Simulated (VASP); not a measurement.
# CsRb2TiF6 (Fm-3m) in VASP: further runs

Runs on CsRb2TiF6. Level: r2SCAN. Tasks: single point.

Program: VASP 6.6.1. These are calculated values, not measurements. Logs are shortened: lines on timing, memory, paths and dates and some standing lists are left out, and cuts for length are marked.

## 1. The cell of the first run

It takes space group Fm-3m (No. 225, cubic). Conventional cell: a = 9.163 Å, b = 9.163 Å, c = 9.163 Å, α = 90.00°, β = 90.00°, γ = 90.00°. Within 3.3 Å of Cs (site symmetry m-3m) lie 6 F at 2.53 Å. Within 2.7 Å of F (site symmetry 4mm) lie 1 Ti at 2.05 Å and 1 Cs at 2.53 Å. Within 2.7 Å of Ti (site symmetry m-3m) lie 6 F at 2.05 Å. Rb (site symmetry -43m) has 12 F at 3.25 Å and 4 Cs at 3.97 Å and 4 Ti at 3.97 Å within 4.3 Å.

## 2. Single point, r2SCAN

Input file POSCAR:

```
CsRb2TiF6
1.0
    0.0000000000      4.5815934100      4.5815934100
    4.5815934100      0.0000000000      4.5815934100
    4.5815934100      4.5815934100      0.0000000000
Cs F Ti Rb
1 6 1 2
Direct
    0.5000000000      0.5000000000      0.5000000000
    0.7760000000      0.2240000000      0.2240000000
    0.2240000000      0.7760000000      0.2240000000
    0.2240000000      0.7760000000      0.7760000000
    0.7760000000      0.2240000000      0.7760000000
    0.2240000000      0.2240000000      0.7760000000
    0.7760000000      0.7760000000      0.2240000000
    0.0000000000      0.0000000000      0.0000000000
    0.2500000000      0.2500000000      0.2500000000
    0.7500000000      0.7500000000      0.7500000000
```

Input file INCAR.step1:

```
SYSTEM = CsRb2TiF6
PREC     = Accurate       ! precision mode
ENCUT    = 520            ! plane-wave cutoff, eV
ISMEAR   = -1             ! smearing method
SIGMA    = 0.01           ! smearing width, eV
LREAL    = .FALSE.        ! projectors in reciprocal space
LASPH    = .TRUE.         ! aspherical terms in the spheres
NELM     = 100            ! most SCF steps
NBANDS   = 52             ! bands
GGA      = PE             ! functional
ALGO     = Normal         ! electronic algorithm
EDIFF    = 1E-4           ! SCF threshold, eV
LWAVE    = .TRUE.         ! write WAVECAR
LCHARG   = .FALSE.        ! write CHGCAR
```

Input file INCAR.step2:

```
SYSTEM = CsRb2TiF6
PREC     = Accurate       ! precision mode
ENCUT    = 520            ! plane-wave cutoff, eV
EDIFF    = 1E-6           ! SCF threshold, eV
ISMEAR   = -1             ! smearing method
SIGMA    = 0.01           ! smearing width, eV
LREAL    = .FALSE.        ! projectors in reciprocal space
LASPH    = .TRUE.         ! aspherical terms in the spheres
NELM     = 100            ! most SCF steps
ALGO     = Normal         ! electronic algorithm
ISIF     = 2              ! what is computed and relaxed
LWAVE    = .FALSE.        ! write WAVECAR
LCHARG   = .FALSE.        ! write CHGCAR
METAGGA  = R2SCAN         ! meta-GGA
LMIXTAU  = .TRUE.       
NBANDS   = 52             ! bands
ISTART   = 1
```

Input file KPOINTS:

```
Automatic mesh
0
G
  4 4 4
  0 0 0
```

Potentials or basis: VASP PAW PBE potentials, release 64 (Cs_sv, F, Ti_sv, Rb_sv).

Started as:

```sh
$ cat potpaw_PBE.64/Cs_sv/POTCAR potpaw_PBE.64/F/POTCAR potpaw_PBE.64/Ti_sv/POTCAR potpaw_PBE.64/Rb_sv/POTCAR > POTCAR
$ cp INCAR.step1 INCAR
$ mpirun -np 1 vasp_std > vasp.out
$ cp INCAR.step2 INCAR
$ mpirun -np 1 vasp_std > vasp.out
```

OUTCAR:

```text
SYSTEM = CsRb2TiF6
   PREC = Accurate
   ENCUT = 520
   EDIFF = 1E-6
   ISMEAR = -1
   LREAL = .FALSE.
   LASPH = .TRUE.
   NELM = 100
   ISIF = 2
   METAGGA = R2SCAN
   ISTART = 1

 ion  position               nearest neighbor table
   1  0.500  0.500  0.500-   2 2.53   3 2.53   4 2.53   5 2.53   6 2.53   7 2.53   9 3.97   9 3.97
                             9 3.97   9 3.97  10 3.97  10 3.97  10 3.97  10 3.97
   2  0.776  0.224  0.224-   8 2.05   1 2.53  10 3.25  10 3.25   9 3.25   9 3.25
   3  0.224  0.776  0.224-   8 2.05   1 2.53  10 3.25  10 3.25   9 3.25   9 3.25
   4  0.224  0.776  0.776-   8 2.05   1 2.53  10 3.25  10 3.25   9 3.25   9 3.25
   5  0.776  0.224  0.776-   8 2.05   1 2.53  10 3.25  10 3.25   9 3.25   9 3.25
   6  0.224  0.224  0.776-   8 2.05   1 2.53  10 3.25  10 3.25   9 3.25   9 3.25
   7  0.776  0.776  0.224-   8 2.05   1 2.53  10 3.25  10 3.25   9 3.25   9 3.25
   8  0.000  0.000  0.000-   2 2.05   3 2.05   4 2.05   5 2.05   6 2.05   7 2.05  10 3.97  10 3.97
                            10 3.97   9 3.97  10 3.97   9 3.97   9 3.97   9 3.97
   9  0.250  0.250  0.250-   7 3.25   7 3.25   6 3.25   6 3.25   4 3.25   5 3.25   4 3.25   5 3.25
                             2 3.25   2 3.25   3 3.25   3 3.25   1 3.97   8 3.97   8 3.97   8 3.97
  10  0.750  0.750  0.750-   7 3.25   7 3.25   6 3.25   6 3.25   3 3.25   5 3.25   2 3.25   5 3.25
                             4 3.25   3 3.25   4 3.25   2 3.25   1 3.97   8 3.97   1 3.97   8 3.97

  LATTYP: Found a face centered cubic cell.
 ALAT       =     9.1631868200

  Lattice vectors:

 A1 = (   0.0000000000,   4.5815934100,   4.5815934100)
 A2 = (   4.5815934100,   0.0000000000,   4.5815934100)
 A3 = (   4.5815934100,   4.5815934100,   0.0000000000)

Analysis of symmetry for initial positions (statically):
=====================================================================
 Subroutine PRICEL returns:
 Original cell was already a primitive cell.

 Routine SETGRP: Setting up the symmetry group for a
 face centered cubic supercell.

 Subroutine GETGRP returns: Found 48 space group operations
 (whereof 48 operations were pure point group operations)
 out of a pool of 48 trial point group operations.

The static configuration has the point symmetry O_h .

Analysis of symmetry for dynamics (positions and initial velocities):
=====================================================================
 Subroutine PRICEL returns:
 Original cell was already a primitive cell.

 Routine SETGRP: Setting up the symmetry group for a
 face centered cubic supercell.

 Subroutine GETGRP returns: Found 48 space group operations
 (whereof 48 operations were pure point group operations)
 out of a pool of 48 trial point group operations.

The dynamic configuration has the point symmetry O_h .

 Subroutine INISYM returns: Found 48 space group operations
 (whereof 48 operations are pure point group operations),
 and found     1 'primitive' translations

----------------------------------------------------------------------------------------

                                     Primitive cell

  volume of cell :     192.3444

  direct lattice vectors                    reciprocal lattice vectors
     0.000000000  4.581593410  4.581593410    -0.109132338  0.109132338  0.109132338
     4.581593410  0.000000000  4.581593410     0.109132338 -0.109132338  0.109132338
     4.581593410  4.581593410  0.000000000     0.109132338  0.109132338 -0.109132338

  length of vectors
     6.479351538  6.479351538  6.479351538     0.189022754  0.189022754  0.189022754

  position of ions in fractional coordinates (direct lattice)
     0.500000000  0.500000000  0.500000000
     0.776000000  0.224000000  0.224000000
     0.224000000  0.776000000  0.224000000
     0.224000000  0.776000000  0.776000000
     0.776000000  0.224000000  0.776000000
     0.224000000  0.224000000  0.776000000
     0.776000000  0.776000000  0.224000000
     0.000000000  0.000000000  0.000000000
     0.250000000  0.250000000  0.250000000
     0.750000000  0.750000000  0.750000000

  ion indices of the primitive-cell ions
   primitive index   ion index
                 1           1
                 2           2
                 3           3
                 4           4
                 5           5
                 6           6
                 7           7
                 8           8
                 9           9
                10          10

----------------------------------------------------------------------------------------

 KPOINTS: Automatic mesh

Automatic generation of k-mesh.
 Grid dimensions read from file:
 generate k-points for:    4    4    4

 Generating k-lattice:

  Cartesian coordinates                     Fractional coordinates (reciprocal lattice)
    -0.027283084  0.027283084  0.027283084     0.250000000  0.000000000  0.000000000
     0.027283084 -0.027283084  0.027283084     0.000000000  0.250000000  0.000000000
     0.027283084  0.027283084 -0.027283084     0.000000000  0.000000000  0.250000000

  Length of vectors
     0.047255688  0.047255688  0.047255688

  Shift w.r.t. Gamma in fractional coordinates (k-lattice)
     0.000000000  0.000000000  0.000000000

 Subroutine IBZKPT returns following result:
 ===========================================

 Found      8 irreducible k-points:

 Following reciprocal coordinates:
            Coordinates               Weight
  0.000000  0.000000  0.000000      1.000000
  0.250000  0.000000  0.000000      8.000000
  0.500000  0.000000  0.000000      4.000000
  0.250000  0.250000  0.000000      6.000000
  0.500000  0.250000  0.000000     24.000000
 -0.250000  0.250000  0.000000     12.000000
  0.500000  0.500000  0.000000      3.000000
 -0.250000  0.500000  0.250000      6.000000
   k-points           NKPTS =      8   k-points in BZ     NKDIM =      8   number of bands    NBANDS=     52
   number of dos      NEDOS =    301   number of ions     NIONS =     10
   total plane-waves  NPLWV = 110592
   dimension x,y,z NGX =    48 NGY =   48 NGZ =   48
   dimension x,y,z NGXF=    96 NGYF=   96 NGZF=   96
   ions per type =               1   6   1   2
   NGX,Y,Z   is equivalent  to a cutoff of  12.32, 12.32, 12.32 a.u.
   NGXF,Y,Z  is equivalent  to a cutoff of  24.63, 24.63, 24.63 a.u.
 SYSTEM =  CsRb2TiF6
   PREC   = accura    normal or accurate (medium, high low for compatibility)
   ISTART =      1    job   : 0-new  1-cont  2-samecut
   ICHARG =      0    charge: 1-file 2-atom 10-const
   ISPIN  =      1    spin polarized calculation?
   LNONCOLLINEAR =      F non collinear calculations
   LSORBIT =      F    spin-orbit coupling
   LASPH  =      T    aspherical Exc in radial PAW
   ENCUT  =  520.0 eV  38.22 Ry    6.18 a.u.  12.05 12.05 12.05*2*pi/ulx,y,z
   NELM   =    100;   NELMIN=  2; NELMDL=  0     # of ELM steps
   EDIFF  = 0.1E-05   stopping-criterion for ELM
   LREAL  =      F    real-space projection
   EDIFFG = 0.1E-04   stopping-criterion for IOM
   NSW    =      0    number of steps for IOM
   IBRION =     -1    ionic relax: 0-MD 1-quasi-New 2-CG
   NFREE  =      0    steps in history (QN), initial steepest desc. (CG)
   ISIF   =      2    stress and relaxation
   ISYM   =      2    0-nonsym 1-usesym 2-fastsym
   POTIM  = 0.5000    time-step for ionic-motion
   TEBEG  =    0.0;   TEEND  =   0.0 temperature during run
   PSTRESS=    0.0 pullay stress
   NELECT =      81.0000    total number of electrons
   NUPDOWN=      -1.0000    fix difference up-down
   EMIN   =  10.00;   EMAX   =-10.00  energy-range for DOS
   EFERMI =   0.00;   METHOD = LEGACY
   ISMEAR =    -1;   SIGMA  =   0.01  broadening in eV -4-tet -1-fermi 0-gaus
   EFERMI_NEDOS =   21; number of points for ismear=-14 and -15
   IALGO  =     38    algorithm
   IMIX   =      4    mixing-type and parameters
     AMIX     =   0.40;   BMIX     =  1.00
     AMIX_MAG =   1.60;   BMIX_MAG =  1.00
  volume/ion in A,a.u.               =      19.23       129.80
  Fermi-wavevector in a.u.,A,eV,Ry     =   1.227091  2.318865 20.486990  1.505751
  Thomas-Fermi vector in A             =   2.362067
   LORBIT       =      0    0 simple, 1 ext, 2 COOP (PROOUT), +10 PAW based schemes
   METAGGA = R2SCAN    functional components
   LHFCALC =     F    Hartree Fock is set to
   AEXX    =    0.0000 exact exchange contribution
   IVDW    =     0    specifies the selected vdW correction
   LEPSILON=     F    determine dielectric tensor
   LRPA    =     F    only Hartree local field effects (RPA)
 non-spin polarized calculation
  energy-cutoff  :      520.00
  volume of cell :      192.34
 maximum number of plane-waves:      5218
   NGX = 25   NGY = 25   NGZ = 25

 number of electron      81.0000009 magnetization

 Free energy of the ion-electron system (eV)
  ---------------------------------------------------
  ext. energy  EPLUGINS =         0.00000000
  ---------------------------------------------------
  free energy    TOTEN  =      -115.02176319 eV

  energy without entropy =     -115.00737557  energy(sigma->0) =     -115.01456938

 E-fermi :   3.4930     XC(G=0):  -9.1908

 val. band max:        3.4672793623   @ k =   0.5000   0.5000   0.0000
 cond. band min:       3.4940792685   @ k =   0.2500   0.0000   0.0000
 fundamental gap:      0.0267999062
 Fermi energy:         3.4930102718

 k-point     1 :       0.0000    0.0000    0.0000
  band No.  band energies     occupation
      1     -58.2248      2.00000
      2     -33.4636      2.00000
      3     -33.4636      2.00000
      4     -33.4635      2.00000
      5     -26.4455      2.00000
      6     -26.4202      2.00000
[... 44 lines left out ...]
     51       8.1611      0.00000
     52       8.2124      0.00000
[... 383 lines left out ...]
     51       8.1616      0.00000
     52       8.2307      0.00000

------------------------ aborting loop because EDIFF is reached ----------------------------------------

  FORCE on cell =-STRESS in cart. coord.  units (eV):
  Direction    XX          YY          ZZ          XY          YZ          ZX
  --------------------------------------------------------------------------------------
  -------------------------------------------------------------------------------------
  Total        1.6647407      1.6647407      1.6647407      0.0000000     -0.0000000      0.0000000
  in kB       13.8668415     13.8668415     13.8668415      0.0000000     -0.0000000      0.0000000
  external PRESSURE =      13.8668415 kB  Pullay stress =       0.0000000 kB

 VOLUME and BASIS-vectors are now :
 -----------------------------------------------------------------------------
  energy-cutoff  :      520.00
  volume of cell :      192.34
      direct lattice vectors                 reciprocal lattice vectors
     0.000000000  4.581593410  4.581593410    -0.109132338  0.109132338  0.109132338
     4.581593410  0.000000000  4.581593410     0.109132338 -0.109132338  0.109132338
     4.581593410  4.581593410  0.000000000     0.109132338  0.109132338 -0.109132338

 POSITION                                       TOTAL-FORCE (eV/Angst)
 -----------------------------------------------------------------------------------
      4.58159      4.58159      4.58159         0.000000      0.000000      0.000000
      2.05255      4.58159      4.58159        -2.336962      0.000000      0.000000
      4.58159      2.05255      4.58159         0.000000     -2.336962      0.000000
      7.11063      4.58159      4.58159         2.336962      0.000000      0.000000
      4.58159      7.11063      4.58159         0.000000      2.336962      0.000000
      4.58159      4.58159      2.05255         0.000000      0.000000     -2.336962
      4.58159      4.58159      7.11063         0.000000      0.000000      2.336962
      0.00000      0.00000      0.00000         0.000000      0.000000      0.000000
      2.29080      2.29080      2.29080         0.000000      0.000000      0.000000
      6.87239      6.87239      6.87239        -0.000000     -0.000000      0.000000
 -----------------------------------------------------------------------------------
    total drift:                                0.000000      0.000000      0.000000

  FREE ENERGIE OF THE ION-ELECTRON SYSTEM (eV)
  ---------------------------------------------------
  free  energy   TOTEN  =      -115.0217631855 eV

  energy  without entropy=     -115.0073755666  energy(sigma->0) =     -115.01456938
```

Run time: 8.1 min. Hardware: 1 thread of AMD EPYC 9R45 (Zen 5), shared host; peak memory 0.37 GiB.

What came out:

* Free energy: -115.0218 eV
* Pressure: 1.4 GPa
* Largest force: 2.337 eV/Å
* Band gap on the k mesh: zero (an odd number of electrons rules out a gap without spin polarisation)

Forces in eV/Å, atoms in the order of the input:
```
Cs   0.000  0.000  0.000
F   -2.337  0.000  0.000
F    0.000 -2.337  0.000
F    2.337  0.000  0.000
F    0.000  2.337  0.000
F    0.000  0.000 -2.337
F    0.000  0.000  2.337
Ti   0.000  0.000  0.000
Rb   0.000  0.000  0.000
Rb   0.000  0.000  0.000
```

Caveat: the PAW data sets were made with another functional, which shifts forces and pressure a little; spin-orbit coupling is left out, which moves the levels of the heavy elements; an odd number of electrons without spin polarisation forces a metal; a magnetic or distorted state may lie lower; semilocal functionals often make such compounds metallic where correlation or magnetic order opens a gap, which also shifts bond lengths.

## 3. Single point, r2SCAN

POSCAR is that of step 2.

Input file INCAR.step1:

```
PREC = Accurate ; ENCUT = 520
ISMEAR = -1 ; SIGMA = 0.01
LREAL = False ; LASPH = True
NELM = 100 ; NELECT = 82.0
NBANDS = 52 ; GGA = PE
ALGO = Normal ; EDIFF = 1E-4
LWAVE = True ; LCHARG = False
```

Input file INCAR.step2:

```
PREC = Accurate ; ENCUT = 520
EDIFF = 1E-6 ; ISMEAR = -1
SIGMA = 0.01 ; LREAL = False
LASPH = True ; NELM = 100
ALGO = Normal ; ISIF = 2
LWAVE = False ; LCHARG = False
METAGGA = R2SCAN ; LMIXTAU = True
NELECT = 82.0 ; NBANDS = 52
ISTART = 1
```

Input file KPOINTS:

```
Automatic mesh
0
Gamma
  4 4 4
```

Potentials or basis: VASP PAW PBE potentials, release 64 (Cs_sv, F, Ti_sv, Rb_sv).

Started as:

```sh
$ cat potpaw_PBE.64/Cs_sv/POTCAR potpaw_PBE.64/F/POTCAR potpaw_PBE.64/Ti_sv/POTCAR potpaw_PBE.64/Rb_sv/POTCAR > POTCAR
$ cp INCAR.step1 INCAR
$ mpirun -np 1 vasp_std > vasp.out
$ cp INCAR.step2 INCAR
$ mpirun -np 1 vasp_std > vasp.out
```

Run time: 11 min. Hardware: 1 thread of AMD EPYC 9R45 (Zen 5), shared host; peak memory 0.38 GiB.

Results (log left out):

```yaml
Free_energy: -110.3970 eV
Largest_force: 1.334 eV/Å
```

Forces in eV/Å, atoms in the order of the input:
```
Cs   0.000  0.000  0.000
F   -1.334  0.000  0.000
F    0.000 -1.334  0.000
F    1.334  0.000  0.000
F    0.000  1.334  0.000
F    0.000  0.000 -1.334
F    0.000  0.000  1.334
Ti   0.000  0.000  0.000
Rb   0.000  0.000  0.000
Rb   0.000  0.000  0.000
```

Levels at points of the mesh, in eV from the Fermi level:
| k point | band 37 | band 38 | band 39 | band 40 | band 41 | band 42 | band 43 | band 44 | band 45 | band 46 |
| --- | --- | --- | --- | --- | --- | --- | --- | --- | --- | --- |
| (0.00, 0.00, 0.00) | -7.77 | -7.19 | -7.19 | -7.19 | -0.80 | -0.09 | -0.09 | -0.09 | 1.16 | 1.16 |
| (0.50, 0.00, 0.00) | -7.87 | -7.80 | -7.41 | -7.41 | 0.04 | 0.04 | 0.06 | 1.09 | 1.29 | 2.23 |
| (0.50, 0.50, 0.00) | -7.78 | -7.00 | -7.00 | -6.89 | -0.05 | 0.07 | 0.07 | 1.12 | 1.60 | 1.78 |

Caveat: the cell carries a net charge on a neutralising background, which shifts energy and pressure; the cell is charged against a uniform background, so pressure and absolute levels hang on convention; the PAW data sets were made with another functional, which shifts forces and pressure a little; spin-orbit coupling is left out, which moves the levels of the heavy elements; semilocal functionals often make such compounds metallic where correlation or magnetic order opens a gap, which also shifts bond lengths.

The gap in the log of VASP goes by the Fermi energy; the results here count the filled bands.